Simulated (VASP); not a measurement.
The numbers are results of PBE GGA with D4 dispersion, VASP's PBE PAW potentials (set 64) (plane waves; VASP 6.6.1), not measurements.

Input for VASP

**INCAR**
```
! general
SYSTEM =SnS2
PREC   =Accurate
ENCUT  =520
LREAL  =.FALSE.   ! projection in real space or not
LASPH  =.TRUE.   ! aspherical one-centre terms

! electronic loop
EDIFF  =1E-6
NELM   =100   ! most electronic steps
ALGO   =Normal   ! blocked Davidson
LMAXMIX=4   ! l cut-off of mixed one-centre charges

! smearing
ISMEAR =0   ! Gaussian
SIGMA  =0.05   ! width (eV)

! functional
GGA    =PE
IVDW   =13

! ions
IBRION =2   ! conjugate gradients
NSW    =60   ! most ionic steps
ISIF   =3
EDIFFG =-0.02

! output
LWAVE  =.FALSE.
LCHARG =.FALSE.
```

**KPOINTS**
```
Automatic mesh
0
Gamma
6 6 4
0 0 0
```

**POSCAR**
```
SnS2
1
    1.8319885659    -3.1730975545    -0.0000000000
    1.8319885659     3.1730975545     0.0000000000
    0.0000000000    -0.0000000000     5.8910872271
Sn S
1 2
Direct
  0.0000000000   0.0000000000   0.0000000000
  0.3333330000   0.6666670000   0.2504727711
  0.6666670000   0.3333330000   0.7495272289
```

POTCAR, in this order: Sn_d S (PBE.64 set). Program: vasp_std.

Problem. Estimate the energy per atom (σ→0), dispersion energy, volume per atom.

Solution. 
```
Property                       Result
---------------------  --------------
energy per atom (σ→0)  -4.740 eV/atom
dispersion energy       -103.8 kJ/mol
volume per atom        22.51 Å^3/atom
```

### OSZICAR
```
...
DAV:   1    -0.131469063183E+02   -0.36485E-02   -0.24833E-02  1063   0.258E+00    0.202E-01
DAV:   2    -0.131461648857E+02    0.74143E-03   -0.15112E-03  1060   0.668E-01    0.863E-02
DAV:   3    -0.131459484094E+02    0.21648E-03   -0.61776E-04  1043   0.406E-01    0.213E-02
DAV:   4    -0.131459395481E+02    0.88613E-05   -0.32079E-05   964   0.547E-02    0.110E-02
DAV:   5    -0.131459338824E+02    0.56657E-05   -0.28547E-06   978   0.221E-02    0.452E-03
DAV:   6    -0.131459325552E+02    0.13272E-05   -0.37646E-07   459   0.861E-03    0.751E-04
DAV:   7    -0.131459325353E+02    0.19855E-07   -0.98816E-08   447   0.515E-03
  10 F= -.14221265E+02 E0= -.14221265E+02  d E =-.112318E-03
```

The compound is SnS2 in the 1T layered structure. This run relaxes it. Symmetry was kept, so distortions that lower it aren't found. The start is the result of an earlier pass.
